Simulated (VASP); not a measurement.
Computed with PBE GGA, VASP's PBE PAW potentials (set 64) (plane waves; VASP).

A VASP calculation is set up with these files.

**POSCAR**
```
CuZn
1
    2.9500000000     0.0000000000     0.0000000000
    0.0000000000     2.9500000000     0.0000000000
    0.0000000000     0.0000000000     2.9500000000
Zn Cu
1 1
Direct
  0.4934140000   0.4983210000   0.4852210000
  0.0065860000   0.0016790000   0.0147790000
```

**KPOINTS**
```
Automatic mesh
0
Gamma
8 8 8
0 0 0
```

INCAR:
```
SYSTEM = CuZn
PREC = Accurate; ENCUT = 300; LREAL = .FALSE.
LASPH = .TRUE.
EDIFF = 1E-6; NELM = 100; ALGO = Normal
LMAXMIX = 4
ISMEAR = 1; SIGMA = 0.136
GGA = PE
ISIF = 2
LWAVE = .FALSE.; LCHARG = .FALSE.
```

POTCAR, in this order: Zn Cu (PBE.64 set). Program: vasp_std.

Output

### OUTCAR
```
 ion  position               nearest neighbor table
   1  0.493  0.498  0.485-   2 2.48   2 2.49   2 2.52   2 2.53   2 2.58   2 2.59   2 2.62   2 2.63
  LATTYP: Found a simple cubic cell.
 ALAT       =     2.9500000000
 Subroutine PRICEL returns:
 Original cell was already a primitive cell.
 Subroutine GETGRP returns: Found  1 space group operations
The static configuration has the point symmetry C_1 .
The dynamic configuration has the point symmetry C_1 .
 Subroutine INISYM returns: Found  1 space group operations
 Subroutine IBZKPT returns following result:
 Found    260 irreducible k-points:

 Following reciprocal coordinates:
            Coordinates               Weight
  0.000000  0.000000  0.000000      1.000000
  0.125000  0.000000  0.000000      2.000000
  0.000000  0.125000  0.000000      2.000000
  0.000000  0.000000  0.125000      2.000000
  0.250000  0.000000  0.000000      2.000000
  0.000000  0.250000  0.000000      2.000000
  0.000000  0.000000  0.250000      2.000000
  0.375000  0.000000  0.000000      2.000000
  0.000000  0.375000  0.000000      2.000000
  0.000000  0.000000  0.375000      2.000000
  0.500000  0.000000  0.000000      1.000000
  0.000000  0.500000  0.000000      1.000000
  0.000000  0.000000  0.500000      1.000000
  0.125000  0.125000  0.000000      2.000000
  0.000000  0.125000  0.125000      2.000000
  0.125000  0.000000  0.125000      2.000000
 -0.125000  0.125000  0.000000      2.000000
 -0.125000  0.000000  0.125000      2.000000
  0.000000 -0.125000  0.125000      2.000000
  0.250000  0.125000  0.000000      2.000000
  0.000000  0.250000  0.125000      2.000000
  0.125000  0.000000  0.250000      2.000000
 -0.125000  0.250000  0.000000      2.000000
 -0.250000  0.000000  0.125000      2.000000
  0.000000  0.125000  0.250000      2.000000
  0.000000 -0.250000  0.125000      2.000000
 -0.125000  0.000000  0.250000      2.000000
  0.250000  0.000000  0.125000      2.000000
  0.000000 -0.125000  0.250000      2.000000
  0.250000 -0.125000  0.000000      2.000000
  0.125000  0.250000  0.000000      2.000000
  0.375000  0.125000  0.000000      2.000000
  0.000000  0.375000  0.125000      2.000000
  0.125000  0.000000  0.375000      2.000000
 -0.125000  0.375000  0.000000      2.000000
 -0.375000  0.000000  0.125000      2.000000
  0.000000  0.125000  0.375000      2.000000
  0.000000 -0.375000  0.125000      2.000000
 -0.125000  0.000000  0.375000      2.000000
  0.375000  0.000000  0.125000      2.000000
   k-points           NKPTS =    260   k-points in BZ     NKDIM =    260   number of bands    NBANDS=     15
   number of dos      NEDOS =    301   number of ions     NIONS =      2
   total plane-waves  NPLWV =   5832
   dimension x,y,z NGX =    18 NGY =   18 NGZ =   18
   dimension x,y,z NGXF=    36 NGYF=   36 NGZF=   36
   ions per type =               1   1
   PREC   = accura    normal or accurate (medium, high low for compatibility)
   ISTART =      0    job   : 0-new  1-cont  2-samecut
   ICHARG =      2    charge: 1-file 2-atom 10-const
   ISPIN  =      1    spin polarized calculation?
   LNONCOLLINEAR =      F non collinear calculations
   LSORBIT =      F    spin-orbit coupling
   INIWAV =      1    electr: 0-lowe 1-rand  2-diag
   ENCUT  =  300.0 eV  22.05 Ry    4.70 a.u.   4.17  4.17  4.17*2*pi/ulx,y,z
   NELM   =    100;   NELMIN=  2; NELMDL= -5     # of ELM steps
   EDIFF  = 0.1E-05   stopping-criterion for ELM
   LREAL  =      F    real-space projection
   NLSPLINE    = F    spline interpolate recip. space projectors
   LMAXMIX     =    4 max onsite mixed and CHGCAR
   VOSKOWN=      0    Vosko Wilk Nusair interpolation
...
```

**OSZICAR**
```
       N       E                     dE             d eps       ncg     rms          rms(c)
DAV:   1     0.904521765570E+02    0.90452E+02   -0.83727E+03  8008   0.170E+03
DAV:   2    -0.404158650618E+01   -0.94494E+02   -0.91890E+02  7835   0.278E+02
DAV:   3    -0.605071497695E+01   -0.20091E+01   -0.20042E+01  9327   0.544E+01
DAV:   4    -0.606307552866E+01   -0.12361E-01   -0.12359E-01  9186   0.375E+00
DAV:   5    -0.606322390436E+01   -0.14838E-03   -0.14837E-03  9852   0.442E-01    0.948E+00
DAV:   6    -0.593411796436E+01    0.12911E+00   -0.17043E+01  8357   0.102E+02    0.601E+00
DAV:   7    -0.500434010108E+01    0.92978E+00   -0.38272E+00  8199   0.986E+01    0.223E+00
DAV:   8    -0.500727879074E+01   -0.29387E-02   -0.19652E-01 10719   0.615E+00    0.129E+00
DAV:   9    -0.499741844654E+01    0.98603E-02   -0.23309E-02  9175   0.376E+00    0.492E-02
DAV:  10    -0.499743064708E+01   -0.12201E-04   -0.53378E-04 11167   0.369E-01    0.242E-02
DAV:  11    -0.499743076020E+01   -0.11312E-06   -0.21948E-05 11253   0.108E-01    0.118E-02
DAV:  12    -0.499742997643E+01    0.78377E-06   -0.96132E-07  5916   0.292E-02
   1 F= -.49974300E+01 E0= -.49979013E+01  d E =0.141405E-02
```

File OUTCAR:
```
------------------------ aborting loop because EDIFF is reached ----------------------------------------
  FORCE on cell =-STRESS in cart. coord.  units (eV):
  Direction    XX          YY          ZZ          XY          YZ          ZX
  --------------------------------------------------------------------------------------
  Total        0.2428646      0.2590942      0.1813549      0.0066821      0.0154920      0.0602846
  in kB       15.1568418     16.1697119     11.3181070      0.4170220      0.9668349      3.7622763
  external PRESSURE =      14.2148869 kB  Pullay stress =       0.0000000 kB
  volume of cell :       25.67
      direct lattice vectors                 reciprocal lattice vectors
     2.950000000  0.000000000  0.000000000     0.338983051  0.000000000  0.000000000
     0.000000000  2.950000000  0.000000000     0.000000000  0.338983051  0.000000000
     0.000000000  0.000000000  2.950000000     0.000000000  0.000000000  0.338983051
 POSITION                                       TOTAL-FORCE (eV/Angst)
 -----------------------------------------------------------------------------------
      1.45557      1.47005      1.43140         0.192089      0.049176      0.419777
      0.01943      0.00495      0.04360        -0.192089     -0.049176     -0.419777
 -----------------------------------------------------------------------------------
    total drift:                               -0.002488     -0.000496      0.000185
  FREE ENERGIE OF THE ION-ELECTRON SYSTEM (eV)
  ---------------------------------------------------
  free  energy   TOTEN  =        -4.9974299764 eV

  energy  without entropy=       -4.9988440307  energy(sigma->0) =       -4.99790133
```
(Selected blocks of OUTCAR.)

OUTCAR:
```
 val. band max:        5.1462918002   @ k =   0.2500   0.1250   0.3750

 cond. band min:       5.3645661257   @ k =  -0.3750  -0.3750   0.1250


 Fermi energy:         5.2430238510

 k-point     1 :       0.0000    0.0000    0.0000
  band No.  band energies     occupation
      1      -4.8068      2.00000
      2      -2.3234      2.00000
      3      -2.3176      2.00000
      4      -1.6360      2.00000
      5      -1.6277      2.00000
      6      -1.6265      2.00000
      7       1.9377      2.00000
      8       1.9470      2.00000
      9       2.7810      2.00000
     10       2.7811      2.00000
     11       2.7838      2.00000
     12      11.7051      0.00000
     13      11.7130      0.00000
     14      11.7480      0.00000
     15      16.7122      0.00000

 k-point     2 :       0.1250    0.0000    0.0000
  band No.  band energies     occupation
      1      -4.5263      2.00000
      2      -2.2892      2.00000
      3      -2.2615      2.00000
      4      -1.6583      2.00000
      5      -1.6523      2.00000
      6      -1.6173      2.00000
      7       1.9254      2.00000
      8       1.9661      2.00000
      9       2.6947      2.00000
     10       2.6956      2.00000
     11       2.7737      2.00000
     12       9.5580      0.00000
     13      12.1296      0.00000
     14      12.1672      0.00000
     15      16.8694      0.00000

 k-point     3 :       0.0000    0.1250    0.0000
  band No.  band energies     occupation
      1      -4.5262      2.00000
      2      -2.2883      2.00000
      3      -2.2624      2.00000
      4      -1.6600      2.00000
      5      -1.6513      2.00000
      6      -1.6168      2.00000
      7       1.9243      2.00000
      8       1.9672      2.00000
      9       2.6951      2.00000
     10       2.6960      2.00000
     11       2.7735      2.00000
     12       9.5539      0.00000
     13      12.1369      0.00000
     14      12.1675      0.00000
     15      16.8657      0.00000
...
```

At this cut-off the stress carries a Pulay error, which pulls relaxed volumes low.

The structure is a typed CuZn crystal. The cell was not relaxed at this level, atoms are displaced from their ideal sites. The electron count is odd and the run is not spin-polarised, which forces a metal.
